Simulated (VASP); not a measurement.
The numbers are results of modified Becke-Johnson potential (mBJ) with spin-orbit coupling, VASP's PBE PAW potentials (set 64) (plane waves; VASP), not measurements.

The input files of a VASP run:

POSCAR:
```
BAs
1
    3.2792218884     0.0000000000     0.0000000000
    0.0000000000     3.2792218884     0.0000000000
    0.0000000000     0.0000000000     4.8498545350
B As
2 2
Direct
  0.0000000000   0.0000000000   0.0000000000
  0.5000000000   0.5000000000   0.5000000000
  0.5000000000   0.0000000000   0.2500000000
  0.0000000000   0.5000000000   0.7500000000
```

**KPOINTS_OPT**
```
k-points along high-symmetry lines
15
Line-mode
Reciprocal
  0.000000   0.000000   0.000000 ! GAMMA
  0.500000   0.500000   0.000000 ! S

  0.000000   0.000000   0.000000 ! GAMMA
  0.000000   0.000000   0.500000 ! Z

  0.000000   0.000000   0.000000 ! GAMMA
  0.500000   0.000000   0.000000 ! X

  0.000000   0.000000   0.000000 ! GAMMA
  0.000000   0.500000   0.000000 ! Y

  0.000000   0.000000   0.000000 ! GAMMA
  0.500000   0.000000   0.500000 ! U

  0.000000   0.000000   0.000000 ! GAMMA
  0.000000   0.500000   0.500000 ! T

  0.500000   0.500000   0.000000 ! S
  0.500000   0.500000   0.500000 ! R

  0.000000   0.000000   0.500000 ! Z
  0.500000   0.500000   0.500000 ! R
```

File KPOINTS:
```
Automatic mesh
0
Gamma
7 7 5
0 0 0
```

INCAR:
```
# general
SYSTEM     = BAs
PREC       = Accurate
ENCUT      = 520   # plane-wave cut-off (eV)
LREAL      = .FALSE.
LASPH      = .TRUE.   # aspherical one-centre terms

# electronic loop
EDIFF      = 1E-6
NELM       = 200   # most electronic steps
ALGO       = Normal
LMAXMIX    = 4   # l cut-off of mixed one-centre charges
LMIXTAU    = .TRUE.

# smearing
ISMEAR     = 0
SIGMA      = 0.05   # width (eV)

# functional
METAGGA    = MBJ
GGA_COMPAT = .FALSE.

# spin
MAGMOM     = 12*0
LSORBIT    = .TRUE.

# ions
ISIF       = 0

# output
LWAVE      = .FALSE.
LCHARG     = .FALSE.
LORBIT     = 11   # lm-projected
```

POTCAR, in this order: B As (PBE.64 set). Program: vasp_ncl.

The resulting files:

File OSZICAR:
```
       N       E                     dE             d eps       ncg     rms          rms(c)
DAV:   1     0.300030108120E+03    0.30003E+03   -0.69172E+03  2016   0.119E+03
DAV:   2     0.229384339054E+03   -0.70646E+02   -0.65772E+02  2752   0.188E+02
DAV:   3     0.226059374296E+03   -0.33250E+01   -0.32969E+01  2640   0.408E+01
DAV:   4     0.226029471803E+03   -0.29902E-01   -0.29867E-01  2512   0.403E+00
DAV:   5     0.226029045581E+03   -0.42622E-03   -0.42602E-03  2584   0.402E-01    0.116E+01
DAV:   6     0.228496745513E+03    0.24677E+01   -0.20058E+01  2304   0.284E+01    0.613E+00
DAV:   7     0.228087115117E+03   -0.40963E+00   -0.26678E+01  2248   0.333E+01    0.384E+00
DAV:   8     0.229636152509E+03    0.15490E+01   -0.89224E-01  2424   0.696E+00    0.267E+00
DAV:   9     0.231622714613E+03    0.19866E+01   -0.77547E+00  2192   0.170E+01    0.181E+00
DAV:  10     0.231534518698E+03   -0.88196E-01   -0.41887E+00  2048   0.137E+01    0.140E+00
DAV:  11     0.231927929319E+03    0.39341E+00   -0.12531E-01  2152   0.275E+00    0.931E-01
DAV:  12     0.231854766155E+03   -0.73163E-01   -0.29699E-02  2416   0.163E+00    0.953E-01
DAV:  13     0.232085164255E+03    0.23040E+00   -0.99845E-03  2160   0.103E+00    0.382E-01
DAV:  14     0.232154248135E+03    0.69084E-01   -0.68970E-03  2128   0.775E-01    0.230E-01
DAV:  15     0.232155785125E+03    0.15370E-02   -0.18707E-03  2416   0.388E-01    0.283E-01
DAV:  16     0.232182859984E+03    0.27075E-01   -0.80738E-04  2256   0.204E-01    0.145E-01
DAV:  17     0.232224222350E+03    0.41362E-01   -0.23942E-03  2192   0.351E-01    0.926E-02
DAV:  18     0.232238164626E+03    0.13942E-01   -0.15144E-04  2416   0.116E-01    0.126E-01
DAV:  19     0.232238140096E+03   -0.24530E-04   -0.52733E-05  2136   0.672E-02    0.620E-02
DAV:  20     0.232236185379E+03   -0.19547E-02   -0.78013E-05  2264   0.803E-02    0.183E-02
DAV:  21     0.232234479829E+03   -0.17056E-02   -0.35511E-05  2408   0.540E-02    0.168E-02
DAV:  22     0.232235273859E+03    0.79403E-03   -0.74681E-06  2248   0.212E-02    0.140E-02
DAV:  23     0.232232021558E+03   -0.32523E-02   -0.13232E-06  1848   0.122E-02    0.368E-03
DAV:  24     0.232233085250E+03    0.10637E-02   -0.12200E-06  1488   0.107E-02    0.892E-04
DAV:  25     0.232233044528E+03   -0.40723E-04   -0.18943E-07  1088   0.345E-03    0.536E-04
DAV:  26     0.232233141379E+03    0.96852E-04   -0.67253E-08  1080   0.182E-03    0.102E-03
DAV:  27     0.232233104998E+03   -0.36382E-04   -0.12455E-08  1080   0.881E-04    0.681E-04
DAV:  28     0.232233014639E+03   -0.90358E-04   -0.92635E-09  1080   0.841E-04    0.663E-05
DAV:  29     0.232233094325E+03    0.79686E-04   -0.40386E-09  1080   0.569E-04    0.231E-04
DAV:  30     0.232233050260E+03   -0.44065E-04   -0.21968E-09  1080   0.439E-04    0.403E-05
DAV:  31     0.232233046704E+03   -0.35564E-05   -0.28890E-10  1080   0.133E-04    0.234E-05
DAV:  32     0.232233049423E+03    0.27198E-05   -0.65535E-11  1080   0.656E-05    0.253E-05
DAV:  33     0.232233044331E+03   -0.50922E-05   -0.36101E-11  1080   0.488E-05    0.960E-06
DAV:  34     0.232233038788E+03   -0.55433E-05   -0.16196E-11  1080   0.362E-05    0.155E-05
DAV:  35     0.232233041692E+03    0.29036E-05   -0.65230E-12  1072   0.212E-05    0.694E-06
DAV:  36     0.232233043090E+03    0.13979E-05   -0.12246E-12  1056   0.545E-06    0.262E-06
DAV:  37     0.232233043505E+03    0.41537E-06    0.27126E-14  1048   0.342E-06
   1 F= 0.23223304E+03 E0= 0.23223304E+03  d E =-.312280E-14  mag=    -0.0000    -0.0000    -0.0000
       N       E                     dE             ncg
       N       E                     dE             ncg
       N       E                     dE             ncg
```

OUTCAR:
```
------------------------ aborting loop because EDIFF is reached ----------------------------------------
  volume of cell :       52.15
      direct lattice vectors                 reciprocal lattice vectors
     3.279221888  0.000000000  0.000000000     0.304950392  0.000000000  0.000000000
     0.000000000  3.279221888  0.000000000     0.000000000  0.304950392  0.000000000
     0.000000000  0.000000000  4.849854535     0.000000000  0.000000000  0.206191751
  FREE ENERGIE OF THE ION-ELECTRON SYSTEM (eV)
  ---------------------------------------------------
  free  energy   TOTEN  =       232.2330435049 eV

  energy  without entropy=      232.2330435049  energy(sigma->0) =      232.23304350

     CMBJ =    1.0000

     CMBJA=   -0.0120

     CMBJB=    1.0230

     CMBJE=    0.5000

    CMBJ =    1.2148

 total charge

# of ion       s       p       d       tot
------------------------------------------
    1        0.678   1.208   0.000   1.886
    2        0.678   1.208   0.000   1.886
    3        1.198   1.743   0.111   3.051
    4        1.198   1.743   0.111   3.051
--------------------------------------------------
tot          3.752   5.901   0.222   9.875

 magnetization (x)

# of ion       s       p       d       tot
------------------------------------------
    1        0.000   0.000   0.000   0.000
    2       -0.000   0.000   0.000   0.000
    3        0.000   0.000   0.000   0.000
    4        0.000   0.000   0.000   0.000
--------------------------------------------------
tot          0.000   0.000   0.000   0.000

 magnetization (y)

# of ion       s       p       d       tot
------------------------------------------
    1       -0.000   0.000   0.000  -0.000
    2       -0.000   0.000   0.000  -0.000
    3       -0.000  -0.000   0.000  -0.000
    4       -0.000  -0.000   0.000  -0.000
--------------------------------------------------
tot         -0.000   0.000   0.000  -0.000

 magnetization (z)

# of ion       s       p       d       tot
------------------------------------------
    1       -0.000  -0.000   0.000  -0.000
    2        0.000  -0.000   0.000   0.000
    3       -0.000   0.000  -0.000  -0.000
    4        0.000   0.000   0.000   0.000
--------------------------------------------------
tot          0.000  -0.000   0.000  -0.000

 Ion:    1  E_soc:     -0.0000079

 Ion:    2  E_soc:     -0.0000079

 Ion:    3  E_soc:     -0.0199132

 Ion:    4  E_soc:     -0.0199132
```
(Selected blocks of OUTCAR.)

### OUTCAR
```
 val. band max:        6.6464922717   @ k =   0.0000   0.0000   0.0000

 cond. band min:       7.9403373380   @ k =   0.4286   0.4286   0.0000


 Fermi energy:         6.8931230209

 k-point     1 :       0.0000    0.0000    0.0000
  band No.  band energies     occupation
      1      -9.2570      1.00000
      2      -9.2570      1.00000
      3      -5.0154      1.00000
      4      -5.0154      1.00000
      5      -2.6452      1.00000
      6      -2.6452      1.00000
      7       2.5392      1.00000
      8       2.5392      1.00000
      9       2.6689      1.00000
     10       2.6689      1.00000
     11       6.0528      1.00000
     12       6.0528      1.00000
     13       6.5341      1.00000
     14       6.5341      1.00000
     15       6.6465      1.00000
     16       6.6465      1.00000
     17       8.6239      0.00000
     18       8.6239      0.00000
     19       8.9051      0.00000
     20       8.9051      0.00000
     21      10.0850      0.00000
     22      10.0850      0.00000
     23      10.2481      0.00000
     24      10.2481      0.00000

 k-point     2 :       0.1429    0.0000    0.0000
  band No.  band energies     occupation
      1      -9.0176      1.00000
      2      -9.0176      1.00000
      3      -4.9371      1.00000
      4      -4.9369      1.00000
      5      -2.5024      1.00000
      6      -2.4727      1.00000
      7       1.4480      1.00000
      8       1.5097      1.00000
      9       2.8115      1.00000
     10       2.8146      1.00000
     11       4.9803      1.00000
     12       5.0084      1.00000
     13       5.2409      1.00000
     14       5.2836      1.00000
     15       6.4678      1.00000
     16       6.4706      1.00000
     17       8.9613      0.00000
     18       8.9648      0.00000
     19      10.3469      0.00000
     20      10.4174      0.00000
     21      10.5040      0.00000
     22      10.5047      0.00000
     23      10.6017      0.00000
     24      10.6337      0.00000
...
```

mBJ is a potential without an energy functional, so only the levels count.

The compound is BAs in the zinc blende structure. This cell is a film held at an in-plane strain of -3 % and -3 %.
